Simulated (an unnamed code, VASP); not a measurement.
# Cross-check of Nb11Tl (linear Nb chain) between VASP and the unnamed code

Aim: how closely do two programs agree when they are given the same cell, functional and k mesh? The structure shown is the end of the unnamed-code relaxation below.

Calculated with the unnamed code; plane waves, with VASP 6.6.1 beside it; single point at PBE.

## Step 1: The structure

The cell holds 12 atoms: 11 Nb and 1 Tl. Its edges and angles: a = 7.500 Å, b = 7.500 Å, c = 27.256 Å, α = 90.0°, β = 90.0°, γ = 90.0°. Vacuum lies along a and b. The structure's axis is c.

## Step 2: unnamed code: relaxation, PBE

The unnamed code runs on its default PAW (the set named soft_2) files.

This run makes the geometry at which the two programs are then compared.

Input file input.yaml:

```yaml
crystal:
  lattice:
    - [7.5, 0.0, 0.0]
    - [0.0, 7.5, 0.0]
    - [0.0, 0.0, 27.2555327604]
  atoms:
    - { symbol: Nb, position: [0.5, 0.5, 0.0] }
    - { symbol: Nb, position: [0.5, 0.5, 0.084378993] }
    - { symbol: Nb, position: [0.5, 0.5, 0.168757985] }
    - { symbol: Nb, position: [0.5, 0.5, 0.253136978] }
    - { symbol: Nb, position: [0.5, 0.5, 0.33751597] }
    - { symbol: Nb, position: [0.5, 0.5, 0.421894963] }
    - { symbol: Tl, position: [0.5, 0.5, 0.5] }
    - { symbol: Nb, position: [0.5, 0.5, 0.578105037] }
    - { symbol: Nb, position: [0.5, 0.5, 0.66248403] }
    - { symbol: Nb, position: [0.5, 0.5, 0.746863022] }
    - { symbol: Nb, position: [0.5, 0.5, 0.831242015] }
    - { symbol: Nb, position: [0.5, 0.5, 0.915621007] }
kpoints:
  mp_grid: { grid: [1, 1, 3] }
scf:
  occupations: { method: fermi_dirac, width: 0.05 }
hamiltonian:
  xc: pbe
relax:
  constraints: [{ sites: [0, 1, 2, 3, 9, 10, 11] }]
  f_tol: 0.03
  max_steps: 40
```

The run is started by

```bash
$ dft run input.yaml --threads 4 --pin off --max-ram 8192MiB --backend cpu --events-out ev --progress --plain --runs-dir out
```

Numbers of over 12 decimals in the logs are rounded to 6 here.

The log of the run:

```text
Engine: dft, x86_64-unknown-linux-gnu
Pseudopotentials: kind: paw
Pseudopotential: Nb, paw, valence charge 13, recommended cutoff 420 eV (normal), Nb.paw
Pseudopotential: Tl, paw, valence charge 13, recommended cutoff 420 eV (normal), Tl.paw
Functional definition: PBE
  parameter kappa = 0.804
  parameter beta = 0.066725
  exchange = pbe_x(kappa = kappa, mu = beta*pi^2/3)
  correlation = pbe_c(beta = beta)
Crystal: 12 atoms, lattice volume = 1533.124 Å³
Basis set: ecut = 420 eV, 29987 PW (Γ), exchange–correlation on 108×108×384 points (8 copies of the dense FFT grid, shifted against one another)
Bands: 94, of which v1, the nominal top of the filled ones, is band 78 counted from 1 (77 counted from 0)
Symmetry: 16 space group operations
Space group: P4/mmm (ITA 123), of the structure as read, at distance tolerance 1.2e-4 Å
k-points: 2 of 3
Non-local potential: Nb, projectors of the file, l = 0: 3, l = 1: 2, l = 2: 2, l = 3: 1
Non-local potential: Tl, projectors of the file, l = 0: 2, l = 1: 2, l = 2: 2, l = 3: 1
PAW form: soft (Blöchl's): semilocal exchange-correlation on the pseudo side does not see the compensation charge
PAW one-centre angular grid: Nb, 590 points (default); XC on 64 Gauss nodes
PAW one-centre angular grid: Tl, 590 points (default); XC on 64 Gauss nodes
Initial density: superposition of atomic densities (neutral atoms: chi_scale 0, normalization atom), corrected by the library's trained network
Initial wavefunctions: pseudopotential atomic-orbital guess
Functional: x = pbe(κ = 0.804, μ = 0.219515), c = pbe(β = 0.066725)
SCF iter   1: F=—  HF=-61479.042892 eV  |F-HF|=—  |Δ(HF+E_count)|=         —  Δρ=4.40e-2  dr2=5.12e2  ethr=1.77e-3  ⟨swp⟩=8.0  Hψ=820  notcnv=0
preconditioner: auto → LDOS  [metal: Δε(μ)=0.092 eV  Ē_g=2.460 eV  σ=0.050 eV  W_gap=0.43  n_scr=156 (ndim 8)  ℏωp=7.2 eV  f_vac=0.605  D(μ)=37.52/eV (n_scr^D=262)  β→1.0]
SCF iter   2: F=—  HF=-61477.790829 eV  |F-HF|=—  |Δ(HF+E_count)|=    1.25e0  Δρ=5.57e-2  dr2=1.76e2  ethr=1.77e-3  ⟨swp⟩=6.0  Hψ=645  notcnv=0
SCF iter   3: F=—  HF=-61465.307086 eV  |F-HF|=—  |Δ(HF+E_count)|=    1.25e1  Δρ=2.16e-2  dr2=3.44e1  ethr=1.77e-3  ⟨swp⟩=6.5  Hψ=505  notcnv=0
SCF iter   4: F=—  HF=-61464.832647 eV  |F-HF|=—  |Δ(HF+E_count)|=   4.74e-1  Δρ=1.80e-2  dr2=2.96e1  ethr=1.77e-3  ⟨swp⟩=5.0  Hψ=431  notcnv=0
SCF iter   5: F=—  HF=-61463.655240 eV  |F-HF|=—  |Δ(HF+E_count)|=    1.18e0  Δρ=8.63e-3  dr2=4.63e0  ethr=1.77e-3  ⟨swp⟩=3.0  Hψ=278  notcnv=0
SCF iter   6: F=—  HF=-61463.474357 eV  |F-HF|=—  |Δ(HF+E_count)|=   1.81e-1  Δρ=2.47e-3  dr2=5.33e-1  ethr=1.77e-3  ⟨swp⟩=1.5  Hψ=220  notcnv=0
SCF iter   7: F=—  HF=-61463.467265 eV  |F-HF|=—  |Δ(HF+E_count)|=   7.09e-3  Δρ=8.25e-4  dr2=2.44e-2  ethr=3.42e-4  ⟨swp⟩=4.0  Hψ=220  notcnv=0
SCF iter   8: F=—  HF=-61463.468335 eV  |F-HF|=—  |Δ(HF+E_count)|=   1.07e-3  Δρ=4.33e-4  dr2=1.59e-2  ethr=1.57e-5  ⟨swp⟩=2.0  Hψ=242  notcnv=0
SCF iter   9: F=—  HF=-61463.467889 eV  |F-HF|=—  |Δ(HF+E_count)|=   4.46e-4  Δρ=1.80e-4  dr2=2.52e-3  ethr=1.02e-5  ⟨swp⟩=1.0  Hψ=188  notcnv=0
SCF iter  10: F=—  HF=-61463.467915 eV  |F-HF|=—  |Δ(HF+E_count)|=   2.60e-5  Δρ=9.38e-5  dr2=4.46e-4  ethr=1.61e-6  ⟨swp⟩=2.0  Hψ=204  notcnv=0
SCF iter  11: F=—  HF=-61463.467919 eV  |F-HF|=—  |Δ(HF+E_count)|=   4.19e-6  Δρ=2.86e-5  dr2=6.25e-5  ethr=2.86e-7  ⟨swp⟩=2.0  Hψ=226  notcnv=0
SCF iter  12: F=-61463.467915 eV  HF=-61463.467923 eV  |F-HF|=7.40e-6  |Δ(HF+E_count)|=   3.62e-6  Δρ=1.03e-5  dr2=8.98e-6  ethr=1.44e-8  ⟨swp⟩=5.0  Hψ=587  notcnv=0
SCF 1 converged in 12 iterations: F = -61463.467915 eV  dr2 = 8.98e-6
  greatest PAW one-centre occupation: 0.998 electrons in one spin orbital (limit 2), on the Nb atom at site 7 (counted from 0), in its partial waves of l = 0
relax step   1: F+E_penalty+E_count = -61463.46791538 eV  Δ(F+E_penalty+E_count) = +0.000e0 eV  max|allowed force component| = 1.569e1 eV/Å  Δτ_max = 0.0000 Å  (12 SCF iters, dr2 threshold 2.25e-5 eV, accepted)
[...]
relax step   3: F+E_penalty+E_count = -61468.54658009 eV  Δ(F+E_penalty+E_count) = -8.463e-1 eV  max|allowed force component| = 2.615e0 eV/Å  Δτ_max = 0.1361 Å  (8 SCF iters, dr2 threshold 1.00e-4 eV, accepted)
[...]
relax step   4: F+E_penalty+E_count = -61468.57543123 eV  Δ(F+E_penalty+E_count) = -2.885e-2 eV  max|allowed force component| = 2.925e0 eV/Å  Δτ_max = 0.0827 Å  (9 SCF iters, dr2 threshold 1.00e-4 eV, accepted)
[...]
relax step   5: F+E_penalty+E_count = -61468.75675202 eV  Δ(F+E_penalty+E_count) = -1.813e-1 eV  max|allowed force component| = 2.347e-1 eV/Å  Δτ_max = 0.0515 Å  (8 SCF iters, dr2 threshold 1.00e-4 eV, accepted)
[...]
relax step   6: F+E_penalty+E_count = -61468.75828353 eV  Δ(F+E_penalty+E_count) = -1.532e-3 eV  max|allowed force component| = 5.263e-3 eV/Å  Δτ_max = 0.0058 Å  (7 SCF iters, dr2 threshold 3.44e-6 eV, accepted)
[...]
relax step   7: F+E_penalty+E_count = -61468.75828515 eV  Δ(F+E_penalty+E_count) = -1.613e-6 eV  max|allowed force component| = 5.795e-3 eV/Å  Δτ_max = 0.0000 Å  (5 SCF iters, accepted)
SCF converged after 5 iterations
Free energy (F): -61468.758285 eV
Harris-Foulkes:  -61468.758285 eV  (|F-HF|=4.66e-8)
Internal energy: -61468.502189 eV  (E = F + TS)
E sigma→0 (E₀):  -61468.630237 eV
Entropy (-TS):   -0.256096 eV (-21.341 meV/atom)
Fermi energy:    -0.879198 eV
--- Per-component energies (eV) ---
  E_band       = -3571.944747
  E_kinetic    = 4700.361691
  E_local      = -31627.495156  (includes V_loc(G=0)·N_el)
  E_nonlocal   = 1702.919282
  E_hartree    = 12787.922411
  E_xc         = -2128.979348
  E_vxc        = -2440.323978  (∫ρ·V_xc dr)
  E_paw        = -43993.657294  (= ΣΔE_a)
  E_vpaw       = -1483.249424  (= ΣTr[D̂ρ^β])
  E_aug_tail   = 0.000112  (compensation charges beyond the density's cutoff)
  E_ewald      = -2909.573886
  E_smearing   = -0.256096  (= −TS)
  E_closure    = 0.000000  (closes the sum)
  Σ components = -61468.758285   (vs F -61468.758285, Δ=0.00e0)
--- Forces (eV/Å), atoms counted from 1 ---
  atom   1  Nb     0.00000000    -0.00000000     0.00000000
  atom   2  Nb     0.00000000     0.00000000    -0.45885680
  atom   3  Nb     0.00000000     0.00000000     0.83145211
  atom   4  Nb     0.00000000     0.00000000    -3.80870227
  atom   5  Nb     0.00000000     0.00000000     0.00410155
  atom   6  Nb     0.00000000     0.00000000    -0.00579487
  atom   7  Tl     0.00000000     0.00000000     0.00000000
  atom   8  Nb     0.00000000     0.00000000     0.00579487
  atom   9  Nb     0.00000000     0.00000000    -0.00410155
  atom  10  Nb     0.00000000     0.00000000     3.80870227
  atom  11  Nb    -0.00000000     0.00000000    -0.83145211
  atom  12  Nb     0.00000000     0.00000000     0.45885680
  max |Σ_I F_I| component: 2.22e-16 eV/Å
--- Relaxed structure (7 steps of the walk, 7 accepted, 0 SCFs on fresh bases) ---
  F+E_penalty+E_count = -61468.75828515 eV   max|allowed force component| = 5.795e-3 eV/Å
  atoms:
    - { symbol: Nb, position: [0.5, 0.5, 0.0] }
    - { symbol: Nb, position: [0.5, 0.5, 0.084379] }
    - { symbol: Nb, position: [0.5, 0.5, 0.168757985] }
    - { symbol: Nb, position: [0.5, 0.5, 0.253136978] }
    - { symbol: Nb, position: [0.5, 0.5, 0.334261] }
    - { symbol: Nb, position: [0.5, 0.5, 0.408073] }
    - { symbol: Tl, position: [0.5, 0.5, 0.5] }
    - { symbol: Nb, position: [0.5, 0.5, 0.591927] }
    - { symbol: Nb, position: [0.5, 0.5, 0.665739] }
    - { symbol: Nb, position: [0.5, 0.5, 0.746863022] }
    - { symbol: Nb, position: [0.5, 0.5, 0.831242015] }
    - { symbol: Nb, position: [0.5, 0.5, 0.915621] }
```

It took 26 s on 4 threads of Intel Xeon Platinum 8375C at 2.90GHz (Ice Lake), shared host; peak memory 1.9 GiB.

In the SCF lines HF is the Harris–Foulkes energy and dr2 the Hartree energy of the density residual, in eV; the loop may stop once dr2 is under the threshold and the program's other checks hold. Hψ counts applications of the Hamiltonian.

## Step 3: VASP: single point, PBE

The same cell, functional, mesh and smearing now go to VASP, with its own data sets and cutoff.

Lines of VASP's logs that name or quote its potential files are left out.

Input file INCAR:

```
SYSTEM = Nb11Tl
PREC = Accurate
ENCUT = 400
EDIFF = 1E-06
NELM = 100
ISMEAR = -1
SIGMA = 0.05
LREAL = .FALSE.
ALGO = Normal
GGA = PE
NBANDS = 96
LASPH = .TRUE.
LORBIT = 11
LWAVE = .FALSE.
LCHARG = .FALSE.
NCORE = 4
ISIF = 2
```

Input file POSCAR:

```
Nb11Tl
1.0
    7.5000000000      0.0000000000      0.0000000000
    0.0000000000      7.5000000000      0.0000000000
    0.0000000000      0.0000000000     27.2555327604
Nb Tl
11 1
Direct
    0.5000000000      0.5000000000      0.0000000000
    0.5000000000      0.5000000000      0.0843789930
    0.5000000000      0.5000000000      0.1687579850
    0.5000000000      0.5000000000      0.2531369780
    0.5000000000      0.5000000000      0.3342611666
    0.5000000000      0.5000000000      0.4080729102
    0.5000000000      0.5000000000      0.5919270898
    0.5000000000      0.5000000000      0.6657388334
    0.5000000000      0.5000000000      0.7468630220
    0.5000000000      0.5000000000      0.8312420150
    0.5000000000      0.5000000000      0.9156210070
    0.5000000000      0.5000000000      0.5000000000
```

Input file KPOINTS:

```
Automatic mesh
0
Gamma
1 1 3
0 0 0
```

Potentials, in the order of the species: Nb_sv and Tl_d (PBE family, release 64).

The run is started by

```bash
$ mpirun -np 4 vasp_std
```

The log of the run:

```text
[banner, memory and clock lines left out]
running    4 mpi-ranks, on    1 nodes
 distrk:  each k-point on    4 cores,    1 groups
 distr:  one band on    4 cores,    1 groups

 POSCAR found type information on POSCAR NbTl
 POSCAR found :  2 types and      12 ions
 LDA part: xc-table for (Slater+PW92), standard interpolation
 POSCAR, INCAR and KPOINTS ok, starting setup
 FFT: planning ... GRIDC
 FFT: planning ... GRID_SOFT
 FFT: planning ... GRID
 WAVECAR not read
 entering main loop
       N       E                     dE             d eps       ncg     rms          rms(c)
DAV:   1     0.961588103653E+03    0.96159E+03   -0.74237E+04   592   0.105E+03
DAV:   2     0.157143478907E+03   -0.80444E+03   -0.77832E+03   464   0.336E+02
DAV:   3    -0.348372810271E+02   -0.19198E+03   -0.17973E+03   656   0.849E+01
DAV:   4    -0.657748849741E+02   -0.30938E+02   -0.28539E+02   696   0.323E+01
DAV:   5    -0.709066654521E+02   -0.51318E+01   -0.46167E+01   688   0.100E+01    0.266E+01
DAV:   6    -0.751347952663E+02   -0.42281E+01   -0.72607E+01   592   0.305E+01    0.210E+01
DAV:   7    -0.923925847660E+02   -0.17258E+02   -0.85344E+01   592   0.325E+01    0.268E+01
DAV:   8    -0.709248874526E+02    0.21468E+02   -0.12908E+02   608   0.325E+01    0.175E+01
DAV:   9    -0.651202097408E+02    0.58047E+01   -0.66662E+01   608   0.205E+01    0.839E+00
DAV:  10    -0.644896337173E+02    0.63058E+00   -0.10254E+01   576   0.112E+01    0.650E+00
DAV:  11    -0.639593469743E+02    0.53029E+00   -0.34385E+00   576   0.605E+00    0.277E+00
DAV:  12    -0.639208511432E+02    0.38496E-01   -0.42334E-01   552   0.259E+00    0.208E+00
DAV:  13    -0.639419322236E+02   -0.21081E-01   -0.19981E-01   608   0.167E+00    0.197E+00
DAV:  14    -0.639421445705E+02   -0.21235E-03   -0.25028E-01   624   0.259E+00    0.178E+00
[...]
DAV:  19    -0.639017086026E+02   -0.98399E-03   -0.89186E-04   624   0.910E-02    0.537E-02
DAV:  20    -0.639021385149E+02   -0.42991E-03   -0.15852E-04   584   0.479E-02    0.268E-02
DAV:  21    -0.639026250437E+02   -0.48653E-03   -0.27372E-04   464   0.462E-02    0.204E-02
DAV:  22    -0.639026941792E+02   -0.69136E-04   -0.88359E-05   504   0.246E-02    0.110E-02
DAV:  23    -0.639027328881E+02   -0.38709E-04   -0.35204E-05   384   0.205E-02    0.559E-03
DAV:  24    -0.639027376983E+02   -0.48102E-05   -0.10111E-05   440   0.863E-03    0.392E-03
DAV:  25    -0.639027363764E+02    0.13219E-05   -0.37554E-06   352   0.653E-03    0.175E-03
DAV:  26    -0.639027358664E+02    0.50998E-06   -0.18222E-06   368   0.336E-03
   1 F= -.63902736E+02 E0= -.63774284E+02  d E =-.256904E+00
```

From OUTCAR (step 3):

```text
ion  position               nearest neighbor table
   1  0.500  0.500  0.000-   2 2.30  11 2.30
   2  0.500  0.500  0.084-   3 2.30   1 2.30
   3  0.500  0.500  0.169-   2 2.30   4 2.30
   4  0.500  0.500  0.253-   5 2.21   3 2.30
   5  0.500  0.500  0.334-   6 2.01   4 2.21
   6  0.500  0.500  0.408-   5 2.01  12 2.51
   7  0.500  0.500  0.592-   8 2.01  12 2.51
   8  0.500  0.500  0.666-   7 2.01   9 2.21
   9  0.500  0.500  0.747-   8 2.21  10 2.30
  10  0.500  0.500  0.831-  11 2.30   9 2.30
  11  0.500  0.500  0.916-  10 2.30   1 2.30
  12  0.500  0.500  0.500-   6 2.51   7 2.51

  LATTYP: Found a simple tetragonal cell.
 ALAT       =     7.5000000000
 C/A-ratio  =     3.6340710347

 Subroutine GETGRP returns: Found 16 space group operations
 (whereof 16 operations were pure point group operations)

The static configuration has the point symmetry D_4h.

 Found      2 irreducible k-points:

   k-points           NKPTS =      2   k-points in BZ     NKDIM =      2   number of bands    NBANDS=     96

   dimension x,y,z NGX =    50 NGY =   50 NGZ =  180
   dimension x,y,z NGXF=   100 NGYF=  100 NGZF=  360

   ENCUT  =  400.0 eV  29.40 Ry    5.42 a.u.  12.23 12.23 44.45*2*pi/ulx,y,z

   NELECT =     156.0000    total number of electrons

 k-points in reciprocal lattice and weights: Automatic mesh
   0.00000000  0.00000000  0.00000000       0.333
   0.00000000  0.00000000  0.33333333       0.667

 average (electrostatic) potential at core
       1 -90.1623       2 -90.0870       3 -90.2165       4 -90.1141       5 -89.5770
       6 -89.9417       7 -89.9417       8 -89.5770       9 -90.1141      10 -90.2165
      11 -90.0870      12 -91.9149

 E-fermi :  -1.8016

 k-point     1 :       0.0000    0.0000    0.0000
  band No.  band energies     occupation
    ...
     76      -2.0394      1.98296
     77      -1.9937      1.95800
     78      -1.8155      1.13827
     79      -1.7709      0.70258
     80      -1.7482      0.51147
     81      -1.5172      0.00676
     82      -1.4789      0.00315
     83      -1.1497      0.00000
     84      -1.1180      0.00000
     85      -1.0606      0.00000
    ...

 k-point     2 :       0.0000    0.0000    0.3333
  band No.  band energies     occupation
    ...
     75      -1.9373      1.87571
     76      -1.9373      1.87571
     77      -1.9287      1.85414
     78      -1.8165      1.14792
     79      -1.7707      0.70094
     80      -1.7395      0.44802
     81      -1.5159      0.00658
     82      -1.4790      0.00315
     83      -1.4208      0.00098
     84      -1.4208      0.00098
    ...

  Total       -4.1394773     -4.1394773     47.9976286      0.0000000      0.0000000     -0.0000000
  in kB       -4.3259240     -4.3259240     50.1594956      0.0000000      0.0000000     -0.0000000
  external PRESSURE =      13.8358825 kB  Pullay stress =       0.0000000 kB

  energy-cutoff  :      400.00
  volume of cell :     1533.12
      direct lattice vectors                 reciprocal lattice vectors
     7.500000000  0.000000000  0.000000000     0.133333333  0.000000000  0.000000000
     0.000000000  7.500000000  0.000000000     0.000000000  0.133333333  0.000000000
     0.000000000  0.000000000 27.255532760     0.000000000  0.000000000  0.036689798

 POSITION                                       TOTAL-FORCE (eV/Angst)
 -----------------------------------------------------------------------------------
      3.75000      3.75000      0.00000        -0.000000      0.000000      0.000000
      3.75000      3.75000      2.29979         0.000000     -0.000000     -0.447387
      3.75000      3.75000      4.59959        -0.000000      0.000000      0.816241
      3.75000      3.75000      6.89938        -0.000000      0.000000     -3.804599
      3.75000      3.75000      9.11047        -0.000000      0.000000     -0.019572
      3.75000      3.75000     11.12224        -0.000000     -0.000000      0.036388
      3.75000      3.75000     16.13329        -0.000000      0.000000     -0.036388
      3.75000      3.75000     18.14507         0.000000     -0.000000      0.019572
      3.75000      3.75000     20.35615        -0.000000     -0.000000      3.804599
      3.75000      3.75000     22.65594        -0.000000     -0.000000     -0.816241
      3.75000      3.75000     24.95574        -0.000000     -0.000000      0.447387
      3.75000      3.75000     13.62777        -0.000000      0.000000      0.000000
 -----------------------------------------------------------------------------------
    total drift:                                0.000000     -0.000000      0.000000

  FREE ENERGIE OF THE ION-ELECTRON SYSTEM (eV)
  ---------------------------------------------------
  free  energy   TOTEN  =       -63.9027358664 eV

  energy  without entropy=      -63.6458316791  energy(sigma->0) =      -63.77428377

 total charge
# of ion       s       p       d       tot
------------------------------------------
    1        2.204   5.900   2.923  11.027
    2        2.200   5.893   2.965  11.058
    3        2.200   5.905   2.912  11.017
    4        2.216   5.891   3.018  11.124
    5        2.167   5.927   3.358  11.451
    6        2.187   5.916   3.150  11.253
    7        2.187   5.916   3.150  11.253
    8        2.167   5.927   3.358  11.451
    9        2.216   5.891   3.018  11.124
   10        2.200   5.905   2.912  11.017
   11        2.200   5.893   2.965  11.058
   12        1.198   0.640   9.625  11.463
--------------------------------------------------
tot         25.339  65.605  43.355 134.299
```

The gap is under twice the smearing width, so the edge states are partly filled and the run can't tell a small gap from a semimetal.

## Step 4: Differences

Known differences besides the PAW data sets themselves: the cutoff is 420 eV in the unnamed code and 400 eV in VASP. Total energies have different zeros and are not compared.

Forces on 10 of the 12 atoms, picked by the larger force of the two programs (eV/Å; atoms numbered as in POSCAR):

| atom | unnamed code x, y, z | VASP x, y, z |
| --- | --- | --- |
| Nb2 | 0.000, 0.000, -0.459 | 0.000, 0.000, -0.447 |
| Nb3 | 0.000, 0.000, 0.831 | 0.000, 0.000, 0.816 |
| Nb4 | 0.000, 0.000, -3.809 | 0.000, 0.000, -3.805 |
| Nb5 | 0.000, 0.000, 0.004 | 0.000, 0.000, -0.020 |
| Nb6 | 0.000, 0.000, -0.006 | 0.000, 0.000, 0.036 |
| Nb7 | 0.000, 0.000, 0.006 | 0.000, 0.000, -0.036 |
| Nb8 | 0.000, 0.000, -0.004 | 0.000, 0.000, 0.020 |
| Nb9 | 0.000, 0.000, 3.809 | 0.000, 0.000, 3.805 |
| Nb10 | 0.000, 0.000, -0.831 | 0.000, 0.000, -0.816 |
| Nb11 | 0.000, 0.000, 0.459 | 0.000, 0.000, 0.447 |

The forces differ by 12 meV/Å r.m.s., which is 1.3 % of the r.m.s. force of 0.92 eV/Å (both taken over all components).

## Step 5: Outcome

```
r.m.s. force difference (single point, PBE) : 1.3 % of the r.m.s. force
```

The r.m.s. force difference is 1.3 % of the r.m.s. force (single point, PBE), within the 3 % picked in this series as the mark of a large difference. Differences of this kind measure data sets and numerical settings, not the functional's error against experiment.

[Lines on the potential files, build, host, timing and source positions are cut from VASP's logs without a mark.]

[Logs are printed without paths, hosts, clocks, repeated set-up lines and the standing remarks that a program may print on its own settings, such as how far it seeks lower states.]

[Hosts, paths, dates, database ids (printed as entryN), source tags and the programs' standing remarks are cut or masked in the printed files.]
